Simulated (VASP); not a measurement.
Level of theory: AM05 GGA, VASP's PBE PAW potentials (set 64) (plane waves; VASP).

The input files of a VASP run:

**POSCAR**
```
Pt
1
   -0.0000000000     1.9528732923     1.9528732923
    1.9528732923     0.0000000000     1.9528732923
    1.9528732923     1.9528732923    -0.0000000000
Pt
1
Direct
  0.0000000000   0.0000000000   0.0000000000
```

### INCAR
```
ALGO=Normal
EDIFF=1E-7
ENCUT=520
GGA=AM
ICHARG=11
ISMEAR=0
LASPH=.TRUE.
LCHARG=.FALSE.
LMAXMIX=6
LORBIT=11
LREAL=.FALSE.
LWAVE=.FALSE.
NELM=100
PREC=Accurate
SIGMA=0.05
SYSTEM=Pt
```

**KPOINTS**
```
k-points along high-symmetry lines
15
Line-mode
Reciprocal
  0.000000   0.000000   0.000000 ! GAMMA
  0.500000   0.000000   0.500000 ! X

  0.500000   0.000000   0.500000 ! X
  0.625000   0.250000   0.625000 ! U

  0.375000   0.375000   0.750000 ! K
  0.000000   0.000000   0.000000 ! GAMMA

  0.000000   0.000000   0.000000 ! GAMMA
  0.500000   0.500000   0.500000 ! L

  0.500000   0.500000   0.500000 ! L
  0.500000   0.250000   0.750000 ! W

  0.500000   0.250000   0.750000 ! W
  0.500000   0.000000   0.500000 ! X
```

POTCAR, in this order: Pt (PBE.64 set). Program: vasp_std. Read from the step before: CHGCAR.

Output of the run:

File OSZICAR:
```
       N       E                     dE             d eps       ncg     rms          rms(c)
DAV:   1     0.373455413858E+02    0.37346E+02   -0.55653E+03  1676   0.103E+03
DAV:   2    -0.604521908981E+01   -0.43391E+02   -0.41370E+02  1705   0.187E+02
DAV:   3    -0.647316676906E+01   -0.42795E+00   -0.42342E+00  1834   0.185E+01
DAV:   4    -0.647487254569E+01   -0.17058E-02   -0.17057E-02  1872   0.126E+00
DAV:   5    -0.647488453576E+01   -0.11990E-04   -0.11991E-04  1809   0.905E-02
DAV:   6    -0.647488467176E+01   -0.13600E-06   -0.13563E-06  1877   0.903E-03
DAV:   7    -0.647488467333E+01   -0.15704E-08   -0.15955E-08  1848   0.906E-04
   1 F= -.64748847E+01 E0= -.64744532E+01  d E =-.862922E-03
```

File OUTCAR:
```
 val. band max:       11.5011034421   @ k =   0.5179   0.0357   0.5179

 cond. band min:      11.5223839226   @ k =   0.5804   0.1607   0.5804



 k-point     1 :       0.0000    0.0000    0.0000
  band No.  band energies     occupation
      1       0.8805      2.00000
      2       7.4362      2.00000
      3       7.4362      2.00000
      4       7.4362      2.00000
      5       9.6582      2.00000
      6       9.6582      2.00000
      7      25.8732      0.00000
      8      30.9399      0.00000
      9      30.9399      0.00000

 k-point     2 :       0.0357    0.0000    0.0357
  band No.  band energies     occupation
      1       0.9502      2.00000
      2       7.3887      2.00000
      3       7.4724      2.00000
      4       7.4724      2.00000
      5       9.6054      2.00000
      6       9.6768      2.00000
      7      25.9849      0.00000
      8      30.7034      0.00000
      9      30.9587      0.00000

 k-point     3 :       0.0714    0.0000    0.0714
  band No.  band energies     occupation
      1       1.1574      2.00000
      2       7.2510      2.00000
      3       7.5806      2.00000
      4       7.5806      2.00000
      5       9.4524      2.00000
      6       9.7321      2.00000
      7      26.3133      0.00000
      8      30.1882      0.00000
      9      30.9969      0.00000

 k-point     4 :       0.1071    0.0000    0.1071
  band No.  band energies     occupation
      1       1.4952      2.00000
      2       7.0366      2.00000
      3       7.7596      2.00000
      4       7.7596      2.00000
      5       9.2151      2.00000
      6       9.8220      2.00000
      7      26.8403      0.00000
      8      29.6614      0.00000
      9      30.9934      0.00000

 k-point     5 :       0.1429    0.0000    0.1429
  band No.  band energies     occupation
      1       1.9502      2.00000
      2       6.7645      2.00000
      3       8.0073      2.00000
      4       8.0073      2.00000
...
```

The density is held fixed in this step, so its total energy and stress have no physical meaning. Unless said otherwise, spin-orbit coupling is left out, though it shifts the bands of the heavy elements here.

Pt is a metal: the small split between the printed band edges comes from the few k-points along the path and is no band gap. The occupations also rest on these path points alone, not on a full mesh.

The crystal is Pt in the fcc structure. It was relaxed first.
